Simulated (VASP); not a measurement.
```
PbO
1.0
    3.99951     0.00000     0.00000
    0.00000     3.99951     0.00000
    0.00000     0.00000     5.25982
Pb O
2 2
Direct
  0.48753   0.00042   0.22925
  0.00378   0.50432   0.77172
  0.50628   0.50186   0.99725
  0.00241   0.99340   0.00179
```

The numbers are results of PBE GGA, VASP's PBE PAW potentials (set 64) (plane waves; VASP), not measurements. Numerical set-up: 400 eV cut-off, 6×6×4 Γ-centred mesh, Gaussian smearing of 0.20 eV, potentials Pb_d O.

Problem. Estimate the energy per atom (σ→0), largest force.

Solution. 
```yaml
energy per atom (σ→0): -5.376 eV/atom
largest_force: 0.01175 Ry/bohr
```

The structure comes from a computed database's PbO entry; how it stands against other phases isn't given here. The cell was not relaxed at this level, atoms are displaced from their ideal sites.
